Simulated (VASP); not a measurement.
Method: PBEsol GGA, VASP's PBE PAW potentials (set 64) (plane waves; VASP).

Input for VASP

KPOINTS:
```
Automatic mesh
0
Gamma
3 3 3
0 0 0
```

POSCAR:
```
CrCl3
6.0171810
  0.5028828284   0.2903396125   1.0000000000
 -0.5028828284   0.2903396125   1.0000000000
  0.0000000000  -0.5806790588   1.0000000000
Cr Cl
2 6
Cart
 -0.0000000000   0.0000000554   1.0004100000
  0.0000000000   0.0000001108   1.9995900000
  0.3241733576  -0.0197285051   1.2240000000
 -0.3241733576   0.0197286713   1.7760000000
 -0.1450012347   0.2906067373   1.2240000000
  0.1450012347  -0.2906065711   1.7760000000
 -0.1791721229  -0.2708780288   1.2240000000
  0.1791721229   0.2708781950   1.7760000000
```

INCAR:
```
# general
SYSTEM   =  CrCl3
PREC     =  Accurate
ENCUT    =  300
LREAL    =  .False.
LASPH    =  .True.

# electronic loop
EDIFF    =  1E-6
NELM     =  100
ALGO     =  Normal
LMAXMIX  =  4

# smearing
ISMEAR   =  -1
SIGMA    =  0.05

# functional
GGA      =  PS

# spin
ISPIN    =  2

# ions
ISIF     =  2

# output
LWAVE    =  .False.
LCHARG   =  .False.
LORBIT   =  11
```

POTCAR, in this order: Cr_pv Cl (PBE.64 set). Program: vasp_std. The INCAR's line for the spin-polarised start is left out here.

Output

**OUTCAR**
```
 ion  position               nearest neighbor table
   1  0.333  0.333  0.333-   3 2.37   7 2.37   5 2.37   8 2.37   6 2.37   4 2.37
   2  0.667  0.667  0.667-   4 2.37   8 2.37   6 2.37   7 2.37   5 2.37   3 2.37
   3  0.719  0.074  0.431-   1 2.37   2 2.37
   4  0.281  0.926  0.569-   2 2.37   1 2.37
   5  0.431  0.719  0.074-   1 2.37   2 2.37
   6  0.569  0.281  0.926-   2 2.37   1 2.37
   7  0.074  0.431  0.719-   1 2.37   2 2.37
   8  0.926  0.569  0.281-   2 2.37   1 2.37
  LATTYP: Found a trigonal (rhomboedric) cell.
 ALAT       =     6.9580788842
 COS(alpha) =     0.6217568083
 Subroutine PRICEL returns:
 Original cell was already a primitive cell.
 Subroutine GETGRP returns: Found  6 space group operations
The static configuration has the point symmetry S_6 .
The dynamic configuration has the point symmetry S_6 .
The overall configuration has the point symmetry S_6 .
 Subroutine INISYM returns: Found  6 space group operations
 Subroutine IBZKPT returns following result:
 Found      6 irreducible k-points:

 Following reciprocal coordinates:
            Coordinates               Weight
  0.000000  0.000000  0.000000      1.000000
  0.333333 -0.000000 -0.000000      6.000000
  0.333333  0.333333 -0.000000      6.000000
 -0.333333  0.333333  0.000000      6.000000
  0.333333  0.333333  0.333333      2.000000
 -0.333333  0.333333  0.333333      6.000000
   k-points           NKPTS =      6   k-points in BZ     NKDIM =      6   number of bands    NBANDS=     42
   number of dos      NEDOS =    301   number of ions     NIONS =      8
   total plane-waves  NPLWV =  64000
   dimension x,y,z NGX =    40 NGY =   40 NGZ =   40
   dimension x,y,z NGXF=    80 NGYF=   80 NGZF=   80
   ions per type =               2   6
   PREC   = accura    normal or accurate (medium, high low for compatibility)
   ISTART =      0    job   : 0-new  1-cont  2-samecut
   ICHARG =      2    charge: 1-file 2-atom 10-const
   ISPIN  =      2    spin polarized calculation?
   LNONCOLLINEAR =      F non collinear calculations
   LSORBIT =      F    spin-orbit coupling
   INIWAV =      1    electr: 0-lowe 1-rand  2-diag
   ENCUT  =  300.0 eV  22.05 Ry    4.70 a.u.   9.83  9.83  9.83*2*pi/ulx,y,z
   NELM   =    100;   NELMIN=  2; NELMDL= -5     # of ELM steps
   EDIFF  = 0.1E-05   stopping-criterion for ELM
   LREAL  =      F    real-space projection
   NLSPLINE    = F    spline interpolate recip. space projectors
   LMAXMIX     =    4 max onsite mixed and CHGCAR
   VOSKOWN=      0    Vosko Wilk Nusair interpolation
   EDIFFG = 0.1E-04   stopping-criterion for IOM
   NSW    =      0    number of steps for IOM
   NBLOCK =      1;   KBLOCK =      1    inner block; outer block
   IBRION =     -1    ionic relax: 0-MD 1-quasi-New 2-CG
   NFREE  =      0    steps in history (QN), initial steepest desc. (CG)
   ISIF   =      2    stress and relaxation
   ISYM   =      2    0-nonsym 1-usesym 2-fastsym
   TEIN   =    0.0    initial temperature
   TEBEG  =    0.0;   TEEND  =   0.0 temperature during run
   SMASS  =  -3.00    Nose mass-parameter (am)
   PSTRESS=    0.0 pullay stress
   NELECT =      66.0000    total number of electrons
   EFERMI =   0.00;   METHOD = LEGACY
   ISMEAR =    -1;   SIGMA  =   0.05  broadening in eV -4-tet -1-fermi 0-gaus
   IALGO  =     38    algorithm
   LDIAG  =      T    sub-space diagonalisation (order eigenvalues)
   IMIX   =      4    mixing-type and parameters
     AMIX     =   0.40;   BMIX     =  1.00
     AMIX_MAG =   1.60;   BMIX_MAG =  1.00
     AMIN     =   0.10
   GGA     = PS    functional components
   VOSKOWN =     0    Vosko Wilk Nusair interpolation
   LHFCALC =     F    Hartree Fock is set to
   LHFONE  =     F    Hartree Fock one center treatment
   AEXX    =    0.0000 exact exchange contribution
...
```

### OSZICAR
```
       N       E                     dE             d eps       ncg     rms          rms(c)
DAV:   1     0.474444749013E+03    0.47444E+03   -0.25660E+04  1176   0.969E+02
DAV:   2    -0.187485951171E+01   -0.47632E+03   -0.45785E+03  1270   0.296E+02
DAV:   3    -0.445347147080E+02   -0.42660E+02   -0.42301E+02  1174   0.937E+01
DAV:   4    -0.454143631832E+02   -0.87965E+00   -0.87824E+00  1118   0.145E+01
DAV:   5    -0.454396192929E+02   -0.25256E-01   -0.25250E-01  1332   0.233E+00    0.205E+01
DAV:   6    -0.422668976873E+02    0.31727E+01   -0.34713E+01  1156   0.449E+01    0.182E+01
DAV:   7    -0.412505688891E+02    0.10163E+01   -0.77467E+00  1086   0.355E+01    0.873E+00
DAV:   8    -0.411997434479E+02    0.50825E-01   -0.10319E+00  1052   0.577E+00    0.416E+00
DAV:   9    -0.412252477516E+02   -0.25504E-01   -0.15636E-01  1204   0.324E+00    0.158E+00
DAV:  10    -0.412113044750E+02    0.13943E-01   -0.70233E-02  1054   0.259E+00    0.650E-01
DAV:  11    -0.412117205952E+02   -0.41612E-03   -0.57868E-03  1112   0.404E-01    0.334E-01
DAV:  12    -0.412121296023E+02   -0.40901E-03   -0.16692E-03  1150   0.358E-01    0.223E-01
DAV:  13    -0.412119924385E+02    0.13716E-03   -0.62937E-04  1094   0.243E-01    0.534E-02
DAV:  14    -0.412120071215E+02   -0.14683E-04   -0.80755E-05  1256   0.448E-02    0.376E-02
DAV:  15    -0.412120125293E+02   -0.54078E-05   -0.11468E-05  1170   0.153E-02    0.176E-02
DAV:  16    -0.412120150669E+02   -0.25376E-05   -0.80262E-06  1052   0.206E-02    0.747E-03
DAV:  17    -0.412120155126E+02   -0.44571E-06   -0.83091E-07   576   0.528E-03
   1 F= -.41212016E+02 E0= -.41212015E+02  d E =-.140899E-06  mag=     6.0000
```

**OUTCAR**
```
------------------------ aborting loop because EDIFF is reached ----------------------------------------
  FORCE on cell =-STRESS in cart. coord.  units (eV):
  Direction    XX          YY          ZZ          XY          YZ          ZX
  --------------------------------------------------------------------------------------
  Total       -4.7269117     -4.7269124     -4.2156141      0.0000001     -0.0000002     -0.0000000
  in kB      -39.6811804    -39.6811861    -35.3889714      0.0000009     -0.0000020     -0.0000000
  external PRESSURE =     -38.2504460 kB  Pullay stress =       0.0000000 kB
  volume of cell :      190.85
      direct lattice vectors                 reciprocal lattice vectors
     3.025937000  1.747026000  6.017181000     0.165238073  0.095400239  0.055396921
    -3.025937000  1.747026000  6.017181000    -0.165238073  0.095400239  0.055396921
     0.000000000 -3.494051000  6.017181000     0.000000000 -0.190800479  0.055396937
 POSITION                                       TOTAL-FORCE (eV/Angst)
 -----------------------------------------------------------------------------------
      0.00000      0.00000      6.01965        -0.000000     -0.000000     -0.010816
      0.00000      0.00000     12.03189        -0.000000      0.000000      0.010816
      1.95061     -0.11871      7.36503        -0.143505     -0.250440     -0.459350
     -1.95061      0.11871     10.68651         0.143505      0.250440      0.459350
     -0.87250      1.74863      7.36503         0.288640      0.000940     -0.459350
      0.87250     -1.74863     10.68651        -0.288640     -0.000940      0.459350
     -1.07811     -1.62992      7.36503        -0.145134      0.249499     -0.459350
      1.07811      1.62992     10.68651         0.145134     -0.249499      0.459350
 -----------------------------------------------------------------------------------
    total drift:                               -0.000000      0.000000     -0.000000
  FREE ENERGIE OF THE ION-ELECTRON SYSTEM (eV)
  ---------------------------------------------------
  free  energy   TOTEN  =       -41.2120155126 eV

  energy  without entropy=      -41.2120153717  energy(sigma->0) =      -41.21201544

 total charge

# of ion       s       p       d       tot
------------------------------------------
    1        0.258   6.260   3.990  10.507
    2        0.258   6.260   3.990  10.507
    3        1.594   3.481   0.000   5.075
    4        1.594   3.481   0.000   5.075
    5        1.594   3.481   0.000   5.075
    6        1.594   3.481   0.000   5.075
    7        1.594   3.481   0.000   5.075
    8        1.594   3.481   0.000   5.075
--------------------------------------------------
tot         10.076  33.407   7.980  51.463

 magnetization (x)

# of ion       s       p       d       tot
------------------------------------------
    1        0.025   0.029   2.829   2.883
    2        0.025   0.029   2.829   2.883
    3       -0.000  -0.029   0.000  -0.029
    4       -0.000  -0.029   0.000  -0.029
    5       -0.000  -0.029   0.000  -0.029
    6       -0.000  -0.029   0.000  -0.029
    7       -0.000  -0.029   0.000  -0.029
    8       -0.000  -0.029   0.000  -0.029
--------------------------------------------------
tot          0.047  -0.115   5.658   5.590
```
(Selected blocks of OUTCAR.)

At this cut-off the stress carries a Pulay error, which pulls relaxed volumes low. The run has a spin-polarised start. Other spin orders were not tried in this run.

The structure comes from a computed database's CrCl3 entry (R-3); how it stands against other phases isn't given here. The cell was not relaxed at this level.
